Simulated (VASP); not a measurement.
Calculation: vdW-DF2, VASP's PBE PAW potentials (set 64) (plane waves; VASP).

VASP input:

### KPOINTS
```
Automatic mesh
0
Gamma
8 8 6
0 0 0
```

**INCAR**
```
SYSTEM = PtTe2
PREC = Accurate
ENCUT = 520
EDIFF = 1E-6
NELM = 100
ALGO = Normal
LREAL = .FALSE.
LASPH = .TRUE.
ISMEAR = 1
SIGMA = 0.1
GGA = ML
ZAB_VDW = -1.8867
LUSE_VDW = .TRUE.
AGGAC = 0.0
LMAXMIX = 6
LWAVE = .FALSE.
LCHARG = .FALSE.
IBRION = 2
ISIF = 3
NSW = 60
EDIFFG = -0.02
```

File POSCAR:
```
PtTe2
1
    2.0183315439    -3.4958524016    -0.0000000000
    2.0183315439     3.4958524016     0.0000000000
    0.0000000000     0.0000000000     5.1716246941
Te Pt
2 1
Direct
  0.3333330000   0.6666670000   0.2614619922
  0.6666670000   0.3333330000   0.7385380078
  0.0000000000   1.0000000000   0.0000000000
```

POTCAR, in this order: Te Pt (PBE.64 set). Program: vasp_std.

Output of the run:

### OSZICAR
```
...
DAV:   1    -0.552608164665E+01   -0.14401E-02   -0.23751E-02  1528   0.134E+00    0.250E-01
DAV:   2    -0.552523897668E+01    0.84267E-03   -0.98631E-03  1521   0.949E-01    0.184E-01
DAV:   3    -0.552469298191E+01    0.54599E-03   -0.15306E-03  1514   0.392E-01    0.507E-02
DAV:   4    -0.552465414283E+01    0.38839E-04   -0.23961E-04  1570   0.804E-02    0.206E-02
DAV:   5    -0.552464974114E+01    0.44017E-05   -0.30130E-05  1724   0.472E-02    0.258E-02
DAV:   6    -0.552465277469E+01   -0.30336E-05   -0.51858E-06  1577   0.205E-02    0.792E-03
DAV:   7    -0.552465235690E+01    0.41779E-06   -0.17005E-06   771   0.128E-02
   5 F= -.55246524E+01 E0= -.55243766E+01  d E =-.489296E+00
       N       E                     dE             d eps       ncg     rms          rms(c)
DAV:   1    -0.555467267878E+01   -0.30020E-01   -0.89083E-01  1514   0.671E+00    0.896E-01
DAV:   2    -0.554592932474E+01    0.87434E-02   -0.94194E-02  1549   0.296E+00    0.586E-01
DAV:   3    -0.554136738889E+01    0.45619E-02   -0.13050E-02  1640   0.114E+00    0.171E-01
DAV:   4    -0.554065479404E+01    0.71259E-03   -0.42355E-03  1626   0.385E-01    0.144E-01
DAV:   5    -0.554065468521E+01    0.10883E-06   -0.18275E-04  1738   0.104E-01    0.127E-01
DAV:   6    -0.554065931224E+01   -0.46270E-05   -0.42772E-05  1682   0.636E-02    0.378E-02
DAV:   7    -0.554065556105E+01    0.37512E-05   -0.12929E-05  1633   0.310E-02    0.861E-03
DAV:   8    -0.554065561226E+01   -0.51213E-07   -0.11706E-06   995   0.822E-03
   6 F= -.55406556E+01 E0= -.55403548E+01  d E =-.160033E-01
       N       E                     dE             d eps       ncg     rms          rms(c)
DAV:   1    -0.569341698666E+01   -0.15276E+00   -0.78301E+00  1535   0.198E+01    0.269E+00
DAV:   2    -0.561338882393E+01    0.80028E-01   -0.75080E-01  1535   0.853E+00    0.171E+00
DAV:   3    -0.557923274520E+01    0.34156E-01   -0.99219E-02  1668   0.315E+00    0.518E-01
DAV:   4    -0.557262893341E+01    0.66038E-02   -0.34134E-02  1619   0.111E+00    0.429E-01
DAV:   5    -0.557275889335E+01   -0.12996E-03   -0.15428E-03  1801   0.293E-01    0.356E-01
DAV:   6    -0.557276505196E+01   -0.61586E-05   -0.47639E-04  1661   0.212E-01    0.961E-02
DAV:   7    -0.557276515307E+01   -0.10111E-06   -0.61812E-05  1738   0.693E-02    0.254E-02
DAV:   8    -0.557276633325E+01   -0.11802E-05   -0.87283E-06  1682   0.226E-02    0.155E-02
DAV:   9    -0.557276670270E+01   -0.36945E-06   -0.52931E-07   834   0.577E-03
   7 F= -.55727667E+01 E0= -.55728945E+01  d E =-.481143E-01
       N       E                     dE             d eps       ncg     rms          rms(c)
DAV:   1    -0.603397886246E+01   -0.46121E+00   -0.29897E+01  1507   0.384E+01    0.552E+00
DAV:   2    -0.572479968175E+01    0.30918E+00   -0.26327E+00  1591   0.162E+01    0.334E+00
DAV:   3    -0.560873727192E+01    0.11606E+00   -0.33120E-01  1668   0.585E+00    0.108E+00
DAV:   4    -0.558192747810E+01    0.26810E-01   -0.11522E-01  1626   0.201E+00    0.874E-01
DAV:   5    -0.558207782051E+01   -0.15034E-03   -0.72878E-03  1871   0.631E-01    0.675E-01
DAV:   6    -0.558190696389E+01    0.17086E-03   -0.27137E-03  1668   0.511E-01    0.180E-01
DAV:   7    -0.558192096721E+01   -0.14003E-04   -0.28948E-04  1913   0.152E-01    0.677E-02
DAV:   8    -0.558192360885E+01   -0.26416E-05   -0.45495E-05  1675   0.479E-02    0.229E-02
DAV:   9    -0.558192345192E+01    0.15693E-06   -0.22458E-06  1357   0.136E-02
   8 F= -.55819235E+01 E0= -.55816759E+01  d E =-.572711E-01
       N       E                     dE             d eps       ncg     rms          rms(c)
DAV:   1    -0.561089295079E+01   -0.28969E-01   -0.16195E+00  1500   0.875E+00    0.121E+00
DAV:   2    -0.559398368025E+01    0.16909E-01   -0.16855E-01  1528   0.395E+00    0.775E-01
DAV:   3    -0.558589376569E+01    0.80899E-02   -0.20530E-02  1675   0.150E+00    0.211E-01
DAV:   4    -0.558465945501E+01    0.12343E-02   -0.83284E-03  1626   0.507E-01    0.209E-01
DAV:   5    -0.558463463248E+01    0.24823E-04   -0.40339E-04  1822   0.160E-01    0.178E-01
DAV:   6    -0.558465573081E+01   -0.21098E-04   -0.74577E-05  1738   0.848E-02    0.744E-02
DAV:   7    -0.558464641844E+01    0.93124E-05   -0.60353E-05  1787   0.687E-02    0.188E-02
DAV:   8    -0.558464722279E+01   -0.80435E-06   -0.45557E-06  1759   0.162E-02
   9 F= -.55846472E+01 E0= -.55846639E+01  d E =-.599949E-01
       N       E                     dE             d eps       ncg     rms          rms(c)
DAV:   1    -0.560829705071E+01   -0.23651E-01   -0.14180E+00  1507   0.822E+00    0.113E+00
DAV:   2    -0.559342451079E+01    0.14873E-01   -0.15091E-01  1542   0.373E+00    0.729E-01
DAV:   3    -0.558624140330E+01    0.71831E-02   -0.18400E-02  1661   0.142E+00    0.201E-01
DAV:   4    -0.558517995167E+01    0.10615E-02   -0.73629E-03  1626   0.479E-01    0.194E-01
DAV:   5    -0.558515439489E+01    0.25557E-04   -0.35751E-04  1801   0.152E-01    0.167E-01
DAV:   6    -0.558517552052E+01   -0.21126E-04   -0.64042E-05  1752   0.786E-02    0.693E-02
DAV:   7    -0.558516619645E+01    0.93241E-05   -0.58454E-05  1710   0.671E-02    0.174E-02
DAV:   8    -0.558516693066E+01   -0.73421E-06   -0.43654E-06  1766   0.158E-02
  10 F= -.55851669E+01 E0= -.55853471E+01  d E =-.605146E-01
       N       E                     dE             d eps       ncg     rms          rms(c)
DAV:   1    -0.558817180750E+01   -0.30056E-02   -0.18300E-01  1507   0.297E+00    0.409E-01
DAV:   2    -0.558626308181E+01    0.19087E-02   -0.18706E-02  1542   0.133E+00    0.267E-01
DAV:   3    -0.558538846385E+01    0.87462E-03   -0.22939E-03  1661   0.496E-01    0.752E-02
DAV:   4    -0.558524445861E+01    0.14401E-03   -0.89942E-04  1598   0.169E-01    0.682E-02
DAV:   5    -0.558524243730E+01    0.20213E-05   -0.43455E-05  1823   0.521E-02    0.570E-02
DAV:   6    -0.558524236169E+01    0.75610E-07   -0.98775E-06  1703   0.309E-02
  11 F= -.55852424E+01 E0= -.55853842E+01  d E =-.605900E-01
       N       E                     dE             d eps       ncg     rms          rms(c)
DAV:   1    -0.571086780948E+01   -0.12563E+00   -0.21204E+00  1507   0.128E+01    0.239E+00
DAV:   2    -0.562687843678E+01    0.83989E-01   -0.76567E-01  1535   0.892E+00    0.177E+00
DAV:   3    -0.558315456263E+01    0.43724E-01   -0.11989E-01  1542   0.355E+00    0.515E-01
DAV:   4    -0.557912253375E+01    0.40320E-02   -0.19919E-02  1549   0.728E-01    0.240E-01
DAV:   5    -0.557861312176E+01    0.50941E-03   -0.22110E-03  1759   0.399E-01    0.241E-01
DAV:   6    -0.557859110829E+01    0.22013E-04   -0.56713E-04  1619   0.222E-01    0.522E-02
DAV:   7    -0.557855948241E+01    0.31626E-04   -0.92369E-05  1612   0.975E-02    0.399E-02
DAV:   8    -0.557855924250E+01    0.23992E-06   -0.10443E-05  1710   0.206E-02    0.384E-03
DAV:   9    -0.557855965356E+01   -0.41106E-06   -0.20033E-07   785   0.339E-03
  12 F= -.55785597E+01 E0= -.55785936E+01  d E =0.668271E-02
       N       E                     dE             d eps       ncg     rms          rms(c)
DAV:   1    -0.566395227029E+01   -0.85393E-01   -0.12341E+00  1514   0.981E+00    0.180E+00
DAV:   2    -0.561722297461E+01    0.46729E-01   -0.51022E-01  1535   0.699E+00    0.134E+00
DAV:   3    -0.558850343690E+01    0.28720E-01   -0.72116E-02  1549   0.281E+00    0.326E-01
DAV:   4    -0.558635729976E+01    0.21461E-02   -0.16293E-02  1556   0.672E-01    0.154E-01
DAV:   5    -0.558590224842E+01    0.45505E-03   -0.16963E-03  1682   0.378E-01    0.188E-01
DAV:   6    -0.558597603134E+01   -0.73783E-04   -0.21608E-04  1654   0.132E-01    0.560E-02
DAV:   7    -0.558592477664E+01    0.51255E-04   -0.12796E-04  1577   0.110E-01    0.389E-02
DAV:   8    -0.558592728176E+01   -0.25051E-05   -0.17562E-05  1689   0.271E-02    0.335E-03
DAV:   9    -0.558592810518E+01   -0.82342E-06   -0.77670E-07   806   0.844E-03
  13 F= -.55859281E+01 E0= -.55860471E+01  d E =-.685743E-03
```

### OUTCAR
```
------------------------ aborting loop because EDIFF is reached ----------------------------------------
  FORCE on cell =-STRESS in cart. coord.  units (eV):
  Direction    XX          YY          ZZ          XY          YZ          ZX
  --------------------------------------------------------------------------------------
  Total       -0.0204971     -0.0204971      0.0299374      0.0000000      0.0000000      0.0000000
  in kB       -0.3677696     -0.3677695      0.5371535      0.0000000      0.0000000      0.0000000
  external PRESSURE =      -0.0661285 kB  Pullay stress =       0.0000000 kB
  volume of cell :       89.29
      direct lattice vectors                 reciprocal lattice vectors
     2.098329344 -3.634412612  0.000000000     0.238284806 -0.137573813  0.000000000
     2.098329344  3.634412612  0.000000000     0.238284806  0.137573813  0.000000000
    -0.000000000 -0.000000000  5.854489325    -0.000000000 -0.000000000  0.170809091
  FREE ENERGIE OF THE ION-ELECTRON SYSTEM (eV)
  ---------------------------------------------------
  free  energy   TOTEN  =        -5.5859281052 eV

  energy  without entropy=       -5.5862850718  energy(sigma->0) =       -5.58604709

 reached required accuracy - stopping structural energy minimisation
```
(Selected blocks of OUTCAR.)

File CONTCAR:
```
PtTe2
   1.00000000000000
     2.0983293441899469   -3.6344126123424898    0.0000000000000000
     2.0983293441899469    3.6344126123424898    0.0000000000000000
    -0.0000000000000001   -0.0000000000000000    5.8544893245190597
  Te              Pt
     2     1
Direct
     0.3333330000000032    0.6666669999999968    0.2452295763192167
     0.6666669999999968    0.3333330000000032    0.7547704236807832
     0.0000000000000000    0.0000000000000000    0.0000000000000000
```

Energy and stress use the plane-wave basis of the starting cell.

The compound is PtTe2 in the 1T layered structure. This run relaxes it. Symmetry was kept, so distortions that lower it aren't found. The start is the result of an earlier pass.
